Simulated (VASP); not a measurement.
OSZICAR of a VASP run on Pt:

File OSZICAR:
```
       N       E                     dE             d eps       ncg     rms          rms(c)
DAV:   1    -0.546734630254E+02   -0.54673E+02   -0.10567E-01 18202   0.162E+00    0.236E+00
DAV:   2    -0.625412501461E+02   -0.78678E+01   -0.22036E+01 18470   0.322E+01    0.249E+01
DAV:   3    -0.547686063582E+02    0.77726E+01   -0.14564E+01 18530   0.232E+01    0.493E+00
DAV:   4    -0.546599470968E+02    0.10866E+00   -0.49990E-01 13166   0.328E+00    0.191E+00
DAV:   5    -0.546405753120E+02    0.19372E-01   -0.84363E-02 14162   0.151E+00    0.321E-01
DAV:   6    -0.546411962372E+02   -0.62093E-03   -0.86522E-03 13090   0.556E-01    0.347E-01
DAV:   7    -0.546405500117E+02    0.64623E-03   -0.30716E-03 13442   0.351E-01    0.177E-01
DAV:   8    -0.546405799128E+02   -0.29901E-04   -0.10986E-04 13536   0.488E-02    0.184E-01
DAV:   9    -0.546404538156E+02    0.12610E-03   -0.19691E-04 14040   0.812E-02    0.858E-02
DAV:  10    -0.546404156398E+02    0.38176E-04   -0.10021E-04 13534   0.564E-02    0.205E-02
DAV:  11    -0.546404143509E+02    0.12888E-05   -0.87768E-06 12868   0.166E-02    0.146E-02
DAV:  12    -0.546404144520E+02   -0.10106E-06   -0.22505E-07  6672   0.255E-03
   1 F= -.54640414E+02 E0= -.54639708E+02  d E =-.211883E-02
```

Q: Which electronic solver shows in the log?

A: It is blocked Davidson (ALGO = Normal, or the opening steps of other solvers). The INCAR had ALGO = Normal.

Q: Can the final energy be trusted as converged?

A: Only in part: the electronic loop met its threshold, but the highest band is occupied at some k-points, so the energy should be checked with more bands. It stopped with EDIFF = 1E-6, NELM = 100 (PBE GGA, plane waves, VASP's PBE PAW potentials (set 64)).

The cell is a supercell of nine (111) layers of fcc Pt, slid along <112> at one boundary between layers and not relaxed, so the energy isn't that of perfect fcc Pt. VASP warned that the highest band is occupied, so more bands are needed.
